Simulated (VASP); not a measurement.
# BiSb (rocksalt type) (Fm-3m) in VASP: notebook

BiSb (rocksalt type) is run at these levels: PBE; tasks: single point.

Everything below comes from runs of VASP 6.6.1. Logs are shortened: lines on timing, memory, paths and dates and some standing lists are left out, and cuts for length are marked.

## (1) The cell of the first run

Symmetry: Fm-3m, No. 225, cubic system. Conventional cell: a = 6.034 Å, b = 6.034 Å, c = 6.034 Å, α = 90.00°, β = 90.00°, γ = 90.00°. Within 4.0 Å of Bi (site symmetry m-3m) lie 6 Sb at 3.02 Å. Sb (site symmetry m-3m) has 6 Bi at 3.02 Å within 4.0 Å.

## (2) Single point, PBE (27.47 Å³/atom)

INCAR

```
SYSTEM = BiSb
PREC     = Accurate       ! precision mode
ENCUT    = 500            ! plane-wave cutoff, eV
EDIFF    = 1E-6           ! SCF threshold, eV
ISMEAR   = -1             ! smearing method
SIGMA    = 0.1            ! smearing width, eV
LREAL    = .FALSE.        ! projectors in reciprocal space
LASPH    = .TRUE.         ! aspherical terms in the spheres
NELM     = 120            ! most SCF steps
ALGO     = Normal         ! electronic algorithm
ISIF     = 2              ! what is computed and relaxed
LWAVE    = .FALSE.        ! write WAVECAR
LCHARG   = .FALSE.        ! write CHGCAR
GGA      = PE             ! functional
NBANDS   = 17             ! bands
GGA_COMPAT= .FALSE.
```

KPOINTS

```
regular mesh
0
G
  11 11 11
  0 0 0
```

POSCAR

```
BiSb
1.0
    0.0000000000      3.0172135861      3.0172135861
    3.0172135861      0.0000000000      3.0172135861
    3.0172135861      3.0172135861      0.0000000000
Bi Sb
1 1
Direct
    0.0000000000      0.0000000000      0.0000000000
    0.5000000000      0.5000000000      0.5000000000
```

Potentials or basis: VASP PAW PBE potentials, release 64 (Bi_d, Sb).

Command:

```bash
$ cat potpaw_PBE.64/Bi_d/POTCAR potpaw_PBE.64/Sb/POTCAR > POTCAR
$ mpirun -np 1 vasp_std > vasp.out
```

OUTCAR:

```text
SYSTEM = BiSb
   PREC = Accurate
   ENCUT = 500
   EDIFF = 1E-6
   ISMEAR = -1
   LREAL = .FALSE.
   LASPH = .TRUE.
   NELM = 120
   ISIF = 2
   GGA = PE

 ion  position               nearest neighbor table
   1  0.000  0.000  0.000-   2 3.02   2 3.02   2 3.02   2 3.02   2 3.02   2 3.02
   2  0.500  0.500  0.500-   1 3.02   1 3.02   1 3.02   1 3.02   1 3.02   1 3.02

  LATTYP: Found a face centered cubic cell.
 ALAT       =     6.0344271722

  Lattice vectors:

 A1 = (   0.0000000000,   3.0172135861,   3.0172135861)
 A2 = (   3.0172135861,   0.0000000000,   3.0172135861)
 A3 = (   3.0172135861,   3.0172135861,   0.0000000000)

Analysis of symmetry for initial positions (statically):
=====================================================================
 Subroutine PRICEL returns:
 Original cell was already a primitive cell.

 Routine SETGRP: Setting up the symmetry group for a
 face centered cubic supercell.

 Subroutine GETGRP returns: Found 48 space group operations
 (whereof 48 operations were pure point group operations)
 out of a pool of 48 trial point group operations.

The static configuration has the point symmetry O_h .

Analysis of symmetry for dynamics (positions and initial velocities):
=====================================================================
 Subroutine PRICEL returns:
 Original cell was already a primitive cell.

 Routine SETGRP: Setting up the symmetry group for a
 face centered cubic supercell.

 Subroutine GETGRP returns: Found 48 space group operations
 (whereof 48 operations were pure point group operations)
 out of a pool of 48 trial point group operations.

The dynamic configuration has the point symmetry O_h .

 Subroutine INISYM returns: Found 48 space group operations
 (whereof 48 operations are pure point group operations),
 and found     1 'primitive' translations

----------------------------------------------------------------------------------------

                                     Primitive cell

  volume of cell :      54.9349

  direct lattice vectors                    reciprocal lattice vectors
     0.000000000  3.017213586  3.017213586    -0.165715812  0.165715812  0.165715812
     3.017213586  0.000000000  3.017213586     0.165715812 -0.165715812  0.165715812
     3.017213586  3.017213586  0.000000000     0.165715812  0.165715812 -0.165715812

  length of vectors
     4.266984374  4.266984374  4.266984374     0.287028206  0.287028206  0.287028206

  position of ions in fractional coordinates (direct lattice)
     0.000000000  0.000000000  0.000000000
     0.500000000  0.500000000  0.500000000

  ion indices of the primitive-cell ions
   primitive index   ion index
                 1           1
                 2           2

----------------------------------------------------------------------------------------

 KPOINTS: regular mesh

Automatic generation of k-mesh.
 Grid dimensions read from file:
 generate k-points for:   11   11   11

 Generating k-lattice:

  Cartesian coordinates                     Fractional coordinates (reciprocal lattice)
    -0.015065074  0.015065074  0.015065074     0.090909091  0.000000000  0.000000000
     0.015065074 -0.015065074  0.015065074     0.000000000  0.090909091  0.000000000
     0.015065074  0.015065074 -0.015065074     0.000000000  0.000000000  0.090909091

  Length of vectors
     0.026093473  0.026093473  0.026093473

  Shift w.r.t. Gamma in fractional coordinates (k-lattice)
     0.000000000  0.000000000  0.000000000

 Subroutine IBZKPT returns following result:
 ===========================================

 Found     56 irreducible k-points:

 Following reciprocal coordinates:
            Coordinates               Weight
  0.000000  0.000000  0.000000      1.000000
  0.090909  0.000000  0.000000      8.000000
  0.181818  0.000000  0.000000      8.000000
  0.272727  0.000000  0.000000      8.000000
  0.363636  0.000000  0.000000      8.000000
  0.454545  0.000000  0.000000      8.000000
[... 16 lines left out ...]
 -0.272727  0.181818  0.000000     24.000000
 -0.181818  0.181818  0.000000     12.000000
 [... further k-points ...]
   k-points           NKPTS =     56   k-points in BZ     NKDIM =     56   number of bands    NBANDS=     17
   number of dos      NEDOS =    301   number of ions     NIONS =      2
   total plane-waves  NPLWV =  32768
   dimension x,y,z NGX =    32 NGY =   32 NGZ =   32
   dimension x,y,z NGXF=    64 NGYF=   64 NGZF=   64
   ions per type =               1   1
   NGX,Y,Z   is equivalent  to a cutoff of  12.47, 12.47, 12.47 a.u.
   NGXF,Y,Z  is equivalent  to a cutoff of  24.94, 24.94, 24.94 a.u.
 SYSTEM =  BiSb
   PREC   = accura    normal or accurate (medium, high low for compatibility)
   ISTART =      0    job   : 0-new  1-cont  2-samecut
   ICHARG =      2    charge: 1-file 2-atom 10-const
   ISPIN  =      1    spin polarized calculation?
   LNONCOLLINEAR =      F non collinear calculations
   LSORBIT =      F    spin-orbit coupling
   LASPH  =      T    aspherical Exc in radial PAW
   ENCUT  =  500.0 eV  36.75 Ry    6.06 a.u.   7.78  7.78  7.78*2*pi/ulx,y,z
   NELM   =    120;   NELMIN=  2; NELMDL= -5     # of ELM steps
   EDIFF  = 0.1E-05   stopping-criterion for ELM
   LREAL  =      F    real-space projection
   EDIFFG = 0.1E-04   stopping-criterion for IOM
   NSW    =      0    number of steps for IOM
   IBRION =     -1    ionic relax: 0-MD 1-quasi-New 2-CG
   NFREE  =      0    steps in history (QN), initial steepest desc. (CG)
   ISIF   =      2    stress and relaxation
   ISYM   =      2    0-nonsym 1-usesym 2-fastsym
   POTIM  = 0.5000    time-step for ionic-motion
   TEBEG  =    0.0;   TEEND  =   0.0 temperature during run
   PSTRESS=    0.0 pullay stress
   NELECT =      20.0000    total number of electrons
   NUPDOWN=      -1.0000    fix difference up-down
   EMIN   =  10.00;   EMAX   =-10.00  energy-range for DOS
   EFERMI =   0.00;   METHOD = LEGACY
   ISMEAR =    -1;   SIGMA  =   0.10  broadening in eV -4-tet -1-fermi 0-gaus
   EFERMI_NEDOS =   21; number of points for ismear=-14 and -15
   IALGO  =     38    algorithm
   IMIX   =      4    mixing-type and parameters
     AMIX     =   0.40;   BMIX     =  1.00
     AMIX_MAG =   1.60;   BMIX_MAG =  1.00
  volume/ion in A,a.u.               =      27.47       185.36
  Fermi-wavevector in a.u.,A,eV,Ry     =   1.168967  2.209027 18.592129  1.366483
  Thomas-Fermi vector in A             =   2.305446
   LORBIT       =      0    0 simple, 1 ext, 2 COOP (PROOUT), +10 PAW based schemes
   GGA     = PE    functional components
   LHFCALC =     F    Hartree Fock is set to
   AEXX    =    0.0000 exact exchange contribution
   IVDW    =     0    specifies the selected vdW correction
   LEPSILON=     F    determine dielectric tensor
   LRPA    =     F    only Hartree local field effects (RPA)
 non-spin polarized calculation
  energy-cutoff  :      500.00
  volume of cell :       54.93
 maximum number of plane-waves:      1411
   NGX = 15   NGY = 15   NGZ = 15

 number of electron      19.9999999 magnetization

 Free energy of the ion-electron system (eV)
  ---------------------------------------------------
  ext. energy  EPLUGINS =         0.00000000
  ---------------------------------------------------
  free energy    TOTEN  =        -7.59541329 eV

  energy without entropy =       -7.56709560  energy(sigma->0) =       -7.58125444

 E-fermi :   8.8471     XC(G=0): -10.3695

 val. band max:        8.7631386270   @ k =   0.1818   0.0909   0.0000
 cond. band min:       8.8727615075   @ k =  -0.1818   0.1818   0.0000
 fundamental gap:      0.1096228804
 Fermi energy:         8.8471327411

 k-point     1 :       0.0000    0.0000    0.0000
  band No.  band energies     occupation
      1     -14.2143      2.00000
      2     -14.2143      2.00000
      3     -14.1959      2.00000
      4     -14.1959      2.00000
      5     -14.1959      2.00000
      6      -5.1615      2.00000
[... 9 lines left out ...]
     16      13.8915      0.00000
     17      15.0992      0.00000

 k-point     2 :       0.0909    0.0000    0.0000
  band No.  band energies     occupation
      1     -14.2152      2.00000
      2     -14.2152      2.00000
      3     -14.1957      2.00000
      4     -14.1948      2.00000
      5     -14.1948      2.00000
      6      -5.0646      2.00000
[... 9 lines left out ...]
     16      14.0678      0.00000
     17      15.9662      0.00000

 k-point     3 :       0.1818    0.0000    0.0000
  band No.  band energies     occupation
      1     -14.2178      2.00000
      2     -14.2178      2.00000
      3     -14.1949      2.00000
      4     -14.1917      2.00000
      5     -14.1917      2.00000
      6      -4.7760      2.00000
[... 9 lines left out ...]
     16      14.5783      0.00000
     17      17.6602      0.00000

 k-point     4 :       0.2727    0.0000    0.0000
  band No.  band energies     occupation
      1     -14.2217      2.00000
      2     -14.2217      2.00000
      3     -14.1941      2.00000
      4     -14.1872      2.00000
      5     -14.1872      2.00000
      6      -4.3040      2.00000
[... 9 lines left out ...]
     16      15.3894      0.00000
     17      19.7527      0.00000
[... 343 lines left out ...]
      1     -14.2294      2.00000
      2     -14.2247      2.00000
      3     -14.1897      2.00000
      4     -14.1828      2.00000
      5     -14.1804      2.00000
      6      -2.9558      2.00000
[... 9 lines left out ...]
     16      16.6345      0.00000
     17      19.8815      0.00000

 k-point    23 :      -0.2727    0.1818    0.0000
  band No.  band energies     occupation
      1     -14.2254      2.00000
      2     -14.2246      2.00000
      3     -14.1911      2.00000
      4     -14.1843      2.00000
      5     -14.1833      2.00000
      6      -3.5910      2.00000
[... 9 lines left out ...]
     16      18.0917      0.00000
     17      18.6401      0.00000

 k-point    24 :      -0.1818    0.1818    0.0000
  band No.  band energies     occupation
      1     -14.2242      2.00000
      2     -14.2201      2.00000
      3     -14.1933      2.00000
      4     -14.1882      2.00000
      5     -14.1849      2.00000
      6      -4.1521      2.00000
[... 9 lines left out ...]
     16      17.3805      0.00000
     17      17.5481      0.00000

 [... further k-points ...]

------------------------ aborting loop because EDIFF is reached ----------------------------------------

  FORCE on cell =-STRESS in cart. coord.  units (eV):
  Direction    XX          YY          ZZ          XY          YZ          ZX
  --------------------------------------------------------------------------------------
  -------------------------------------------------------------------------------------
  Total        4.5628374      4.5628374      4.5628374      0.0000000      0.0000000     -0.0000000
  in kB      133.0752885    133.0752885    133.0752885      0.0000000      0.0000000     -0.0000000
  external PRESSURE =     133.0752885 kB  Pullay stress =       0.0000000 kB

 VOLUME and BASIS-vectors are now :
 -----------------------------------------------------------------------------
  energy-cutoff  :      500.00
  volume of cell :       54.93
      direct lattice vectors                 reciprocal lattice vectors
     0.000000000  3.017213586  3.017213586    -0.165715812  0.165715812  0.165715812
     3.017213586  0.000000000  3.017213586     0.165715812 -0.165715812  0.165715812
     3.017213586  3.017213586  0.000000000     0.165715812  0.165715812 -0.165715812

 POSITION                                       TOTAL-FORCE (eV/Angst)
 -----------------------------------------------------------------------------------
      0.00000      0.00000      0.00000        -0.000000      0.000000      0.000000
      3.01721      3.01721      3.01721         0.000000     -0.000000     -0.000000
 -----------------------------------------------------------------------------------
    total drift:                                0.000000     -0.000000     -0.000000

  FREE ENERGIE OF THE ION-ELECTRON SYSTEM (eV)
  ---------------------------------------------------
  free  energy   TOTEN  =        -7.5954132900 eV

  energy  without entropy=       -7.5670955973  energy(sigma->0) =       -7.58125444
```

It took 47 s on 1 thread of Intel Xeon 8481C, shared host; peak memory 0.2 GiB.

What came out:

* Free energy: -7.5954 eV
* Pressure: 13.3 GPa
* Band gap on the k mesh: zero (bands 10 and 11 overlap by 0.22 eV)

Caveat: the cell stands under pressure; spin-orbit coupling is left out, which moves the levels of the heavy elements.

## (3) Single point, PBE (22.24 Å³/atom)

This run uses another cell than the first one, of 22.24 Å³/atom.

INCAR

```
  ALGO = Normal
  EDIFF = 1E-6
  ENCUT = 500
  GGA = PE
  GGA_COMPAT = F
  ISIF = 2
  ISMEAR = -1
  LASPH = T
  LCHARG = T
  LELF = T
  LREAL = F
  LVHAR = T
  LWAVE = F
  NBANDS = 17
  NELM = 120
  PREC = Accurate
  SIGMA = 0.1
```

KPOINTS

```
k-points
0
Gamma
  11 11 11
```

POSCAR

```
BiSb
1.0
    0.0000000000      2.8120039744      2.8120039744
    2.8120039744      0.0000000000      2.8120039744
    2.8120039744      2.8120039744      0.0000000000
Bi Sb
1 1
Direct
    0.0000000000      0.0000000000      0.0000000000
    0.5000000000      0.5000000000      0.5000000000
```

Potentials or basis: VASP PAW PBE potentials, release 64 (Bi_d, Sb).

Command:

```bash
$ cat potpaw_PBE.64/Bi_d/POTCAR potpaw_PBE.64/Sb/POTCAR > POTCAR
$ mpirun -np 1 vasp_std > vasp.out
```

Run time: 42 s. Hardware: 1 thread of Intel Xeon 8481C, shared host; peak memory 0.19 GiB.

Results (log left out):

```yaml
Free_energy: -5.7901 eV
Pressure: 47.5 GPa
Band_gap_on_the_k_mesh: zero (bands 10 and 11 overlap by 0.83 eV)
```

Levels at points of the mesh, in eV from the Fermi level:
| k point | band 7 | band 8 | band 9 | band 10 | band 11 | band 12 | band 13 | band 14 |
| --- | --- | --- | --- | --- | --- | --- | --- | --- |
| (0.00, 0.00, 0.00) | -3.63 | -2.34 | -2.34 | -2.34 | 3.99 | 3.99 | 3.99 | 4.77 |

Caveat: the cell stands under pressure; spin-orbit coupling is left out, which moves the levels of the heavy elements.

## (4) Single point, PBE (19.62 Å³/atom)

This run uses another cell than the first one, of 19.62 Å³/atom.

INCAR

```
ALGO     = Normal         # electronic algorithm
EDIFF    = 1E-6           # SCF threshold, eV
ENCUT    = 500            # plane-wave cutoff, eV
GGA      = PE             # functional
GGA_COMPAT= F            
ISIF     = 2              # what is computed and relaxed
ISMEAR   = -1             # smearing method
LASPH    = T              # aspherical terms in the spheres
LCHARG   = T              # write CHGCAR
LELF     = T              # ELF
LREAL    = F              # projectors in reciprocal space
LVHAR    = T            
LWAVE    = F              # write WAVECAR
NBANDS   = 17             # bands
NELM     = 120            # most SCF steps
PREC     = Accurate       # precision mode
SIGMA    = 0.1            # smearing width, eV
```

KPOINTS is that of step 3.

POSCAR

```
BiSb
1.0
    0.0000000000      2.6970978908      2.6970978908
    2.6970978908      0.0000000000      2.6970978908
    2.6970978908      2.6970978908      0.0000000000
Bi Sb
1 1
Direct
    0.0000000000      0.0000000000      0.0000000000
    0.5000000000      0.5000000000      0.5000000000
```

Potentials or basis: VASP PAW PBE potentials, release 64 (Bi_d, Sb).

Command:

```bash
$ cat potpaw_PBE.64/Bi_d/POTCAR potpaw_PBE.64/Sb/POTCAR > POTCAR
$ mpirun -np 1 vasp_std > vasp.out
```

OUTCAR:

```text
EDIFF = 1E-6
   ENCUT = 500
   GGA = PE
   ISIF = 2
   ISMEAR = -1
   LASPH = T
   LREAL = F
   NELM = 120
   PREC = Accurate

 ion  position               nearest neighbor table
   1  0.000  0.000  0.000-   2 2.70   2 2.70   2 2.70   2 2.70   2 2.70   2 2.70
   2  0.500  0.500  0.500-   1 2.70   1 2.70   1 2.70   1 2.70   1 2.70   1 2.70

  LATTYP: Found a face centered cubic cell.
 ALAT       =     5.3941957816

  Lattice vectors:

[... 663 lines left out ...]

 [... further k-points ...]

------------------------ aborting loop because EDIFF is reached ----------------------------------------

  FORCE on cell =-STRESS in cart. coord.  units (eV):
  Direction    XX          YY          ZZ          XY          YZ          ZX
  --------------------------------------------------------------------------------------
  -------------------------------------------------------------------------------------
  Total       20.5876672     20.5876672     20.5876672      0.0000000      0.0000000      0.0000000
  in kB      840.6158969    840.6158969    840.6158969      0.0000000      0.0000000      0.0000000
  external PRESSURE =     840.6158969 kB  Pullay stress =       0.0000000 kB

 VOLUME and BASIS-vectors are now :
 -----------------------------------------------------------------------------
  energy-cutoff  :      500.00
  volume of cell :       39.24
      direct lattice vectors                 reciprocal lattice vectors
     0.000000000  2.697097891  2.697097891    -0.185384447  0.185384447  0.185384447
     2.697097891  0.000000000  2.697097891     0.185384447 -0.185384447  0.185384447
     2.697097891  2.697097891  0.000000000     0.185384447  0.185384447 -0.185384447

 POSITION                                       TOTAL-FORCE (eV/Angst)
 -----------------------------------------------------------------------------------
      0.00000      0.00000      0.00000         0.000000     -0.000000     -0.000000
      2.69710      2.69710      2.69710        -0.000000      0.000000      0.000000
 -----------------------------------------------------------------------------------
    total drift:                               -0.000000      0.000000      0.000000

  FREE ENERGIE OF THE ION-ELECTRON SYSTEM (eV)
  ---------------------------------------------------
  free  energy   TOTEN  =        -3.6922416244 eV

  energy  without entropy=       -3.6712974101  energy(sigma->0) =       -3.68176952
```

stdout:

```text
POSCAR found type information on POSCAR BiSb
 POSCAR found :  2 types and       2 ions
 scaLAPACK will be used
 LDA part: xc-table for (Slater+PW92), standard interpolation
 POSCAR, INCAR and KPOINTS ok, starting setup
 FFT: planning ... GRIDC
 FFT: planning ... GRID_SOFT
 FFT: planning ... GRID
 WAVECAR not read
 entering main loop
```

It took 19 s on 1 thread of Intel Xeon 8481C, shared host; peak memory 0.18 GiB.

Results:

```yaml
Free_energy: -3.6922 eV
Pressure: 84.1 GPa
Band_gap_on_the_k_mesh: zero (bands 10 and 11 overlap by 1.42 eV)
```

Caveat: the cell stands under pressure; spin-orbit coupling is left out, which moves the levels of the heavy elements.

## (5) Overview

| cell | gap on the mesh (eV) | pressure (GPa) |
| --- | --- | --- |
| a = 4.267 Å, angles 60.0°, 2 atoms | none | 13.3 |
| a = 3.977 Å, angles 60.0°, 2 atoms | none | 47.5 |
| a = 3.814 Å, angles 60.0°, 2 atoms | none | 84.1 |

Alike in all rows: task single point; level PBE; potentials or basis VASP PAW PBE potentials, release 64 (Bi_d, Sb); no spin polarisation; k mesh 11 × 11 × 11; cutoff (eV) 500; smearing fermi-dirac 0.1 eV.

Caveats: the cell stands under pressure; spin-orbit coupling is left out, which moves the levels of the heavy elements.

Total energies depend on the potentials used, so only differences within one code and one set of settings carry meaning.

The gap in the log of VASP goes by the Fermi energy; the results here count the filled bands.